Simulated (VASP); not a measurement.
These are PBE GGA, VASP's PBE PAW potentials (set 64) (plane waves; VASP) values and carry that method's errors.

The input files of a VASP run:

### POSCAR
```
SrO
1
    0.0000000000     2.6316000000     2.6316000000
    2.6316000000     0.0000000000     2.6316000000
    2.6316000000     2.6316000000     0.0000000000
Sr O
1 1
Direct
  0.0000000000   0.0000000000   0.0000000000
  0.5000000000   0.5000000000   0.5000000000
```

### INCAR
```
SYSTEM = SrO
PREC = Single
ENCUT = 520
EDIFF = 1E-6
NELM = 100
ALGO = Normal
LREAL = .FALSE.
LASPH = .TRUE.
ISMEAR = 0
SIGMA = 0.05
GGA = PE
LMAXMIX = 4
LWAVE = .FALSE.
LCHARG = .FALSE.
ISIF = 2
```

File KPOINTS:
```
Automatic mesh
0
Gamma
8 8 8
0 0 0
```

POTCAR, in this order: Sr_sv O (PBE.64 set). Program: vasp_std.

What VASP printed:

File OUTCAR:
```
 ion  position               nearest neighbor table
   1  0.000  0.000  0.000-   2 2.63   2 2.63   2 2.63   2 2.63   2 2.63   2 2.63
   2  0.500  0.500  0.500-   1 2.63   1 2.63   1 2.63   1 2.63   1 2.63   1 2.63
  LATTYP: Found a face centered cubic cell.
 ALAT       =     5.2632000000
 Subroutine PRICEL returns:
 Original cell was already a primitive cell.
 Subroutine GETGRP returns: Found 48 space group operations
The static configuration has the point symmetry O_h .
The dynamic configuration has the point symmetry O_h .
 Subroutine INISYM returns: Found 48 space group operations
 Subroutine IBZKPT returns following result:
 Found     29 irreducible k-points:

 Following reciprocal coordinates:
            Coordinates               Weight
  0.000000  0.000000  0.000000      1.000000
  0.125000  0.000000  0.000000      8.000000
  0.250000  0.000000  0.000000      8.000000
  0.375000  0.000000  0.000000      8.000000
  0.500000  0.000000  0.000000      4.000000
  0.125000  0.125000  0.000000      6.000000
  0.250000  0.125000  0.000000     24.000000
  0.375000  0.125000  0.000000     24.000000
  0.500000  0.125000  0.000000     24.000000
 -0.375000  0.125000  0.000000     24.000000
 -0.250000  0.125000  0.000000     24.000000
 -0.125000  0.125000  0.000000     12.000000
  0.250000  0.250000  0.000000      6.000000
  0.375000  0.250000  0.000000     24.000000
  0.500000  0.250000  0.000000     24.000000
 -0.375000  0.250000  0.000000     24.000000
 -0.250000  0.250000  0.000000     12.000000
  0.375000  0.375000  0.000000      6.000000
  0.500000  0.375000  0.000000     24.000000
 -0.375000  0.375000  0.000000     12.000000
  0.500000  0.500000  0.000000      3.000000
  0.375000  0.250000  0.125000     24.000000
  0.500000  0.250000  0.125000     48.000000
 -0.375000  0.250000  0.125000     24.000000
  0.500000  0.375000  0.125000     24.000000
 -0.375000  0.375000  0.125000     48.000000
 -0.250000  0.375000  0.125000     24.000000
 -0.375000  0.500000  0.125000     12.000000
 -0.250000  0.500000  0.250000      6.000000
   k-points           NKPTS =     29   k-points in BZ     NKDIM =     29   number of bands    NBANDS=     12
   number of dos      NEDOS =    301   number of ions     NIONS =      2
   total plane-waves  NPLWV =  21952
   dimension x,y,z NGX =    28 NGY =   28 NGZ =   28
   dimension x,y,z NGXF=    28 NGYF=   28 NGZF=   28
   ions per type =               1   1
   PREC   = single    normal or accurate (medium, high low for compatibility)
   ISTART =      0    job   : 0-new  1-cont  2-samecut
   ICHARG =      2    charge: 1-file 2-atom 10-const
   ISPIN  =      1    spin polarized calculation?
   LNONCOLLINEAR =      F non collinear calculations
   LSORBIT =      F    spin-orbit coupling
   INIWAV =      1    electr: 0-lowe 1-rand  2-diag
   ENCUT  =  520.0 eV  38.22 Ry    6.18 a.u.   6.92  6.92  6.92*2*pi/ulx,y,z
   NELM   =    100;   NELMIN=  2; NELMDL= -5     # of ELM steps
   EDIFF  = 0.1E-05   stopping-criterion for ELM
   LREAL  =      F    real-space projection
   NLSPLINE    = F    spline interpolate recip. space projectors
   LMAXMIX     =    4 max onsite mixed and CHGCAR
   VOSKOWN=      0    Vosko Wilk Nusair interpolation
   EDIFFG = 0.1E-04   stopping-criterion for IOM
   NSW    =      0    number of steps for IOM
   NBLOCK =      1;   KBLOCK =      1    inner block; outer block
   IBRION =     -1    ionic relax: 0-MD 1-quasi-New 2-CG
   NFREE  =      0    steps in history (QN), initial steepest desc. (CG)
   ISIF   =      2    stress and relaxation
   ISYM   =      2    0-nonsym 1-usesym 2-fastsym
   TEIN   =    0.0    initial temperature
   TEBEG  =    0.0;   TEEND  =   0.0 temperature during run
   SMASS  =  -3.00    Nose mass-parameter (am)
...
```

### OSZICAR
```
       N       E                     dE             d eps       ncg     rms          rms(c)
DAV:   1     0.772903754280E+02    0.77290E+02   -0.85451E+03   696   0.129E+03
DAV:   2    -0.106314085347E+02   -0.87922E+02   -0.80343E+02   976   0.245E+02
DAV:   3    -0.141473949059E+02   -0.35160E+01   -0.34898E+01   900   0.482E+01
DAV:   4    -0.142441416477E+02   -0.96747E-01   -0.96699E-01   976   0.729E+00
DAV:   5    -0.142465157492E+02   -0.23741E-02   -0.23740E-02   912   0.805E-01    0.148E+01
DAV:   6    -0.121800783457E+02    0.20664E+01   -0.10827E+01   812   0.238E+01    0.179E+01
DAV:   7    -0.120528362434E+02    0.12724E+00   -0.69447E-01   900   0.709E+00    0.101E+01
DAV:   8    -0.120444804201E+02    0.83558E-02   -0.13840E-01   736   0.418E+00    0.785E-01
DAV:   9    -0.120452535184E+02   -0.77310E-03   -0.12508E-02   968   0.945E-01    0.226E-01
DAV:  10    -0.120459500817E+02   -0.69656E-03   -0.11172E-03   732   0.336E-01    0.766E-02
DAV:  11    -0.120460946149E+02   -0.14453E-03   -0.21650E-04   816   0.128E-01    0.508E-02
DAV:  12    -0.120461094587E+02   -0.14844E-04   -0.24445E-05   780   0.496E-02    0.282E-02
DAV:  13    -0.120461086817E+02    0.77701E-06   -0.33617E-06   848   0.225E-02
   1 F= -.12046109E+02 E0= -.12046109E+02  d E =-.420086E-24
```

File OUTCAR:
```
------------------------ aborting loop because EDIFF is reached ----------------------------------------
  FORCE on cell =-STRESS in cart. coord.  units (eV):
  Direction    XX          YY          ZZ          XY          YZ          ZX
  --------------------------------------------------------------------------------------
  Total       -0.5898581     -0.5898581     -0.5898581     -0.0000000      0.0000000     -0.0000000
  in kB      -25.9279694    -25.9279694    -25.9279694     -0.0000000      0.0000000     -0.0000000
  external PRESSURE =     -25.9279694 kB  Pullay stress =       0.0000000 kB
  volume of cell :       36.45
      direct lattice vectors                 reciprocal lattice vectors
     0.000000000  2.631600000  2.631600000    -0.189998480  0.189998480  0.189998480
     2.631600000  0.000000000  2.631600000     0.189998480 -0.189998480  0.189998480
     2.631600000  2.631600000  0.000000000     0.189998480  0.189998480 -0.189998480
  FREE ENERGIE OF THE ION-ELECTRON SYSTEM (eV)
  ---------------------------------------------------
  free  energy   TOTEN  =       -12.0461086817 eV

  energy  without entropy=      -12.0461086817  energy(sigma->0) =      -12.04610868
```
(Selected blocks of OUTCAR.)

The compound is SrO in the rock salt structure. The cell was not relaxed at this level. The run is one of a series of settings (PREC = Single against the base run), some of them coarse on purpose.
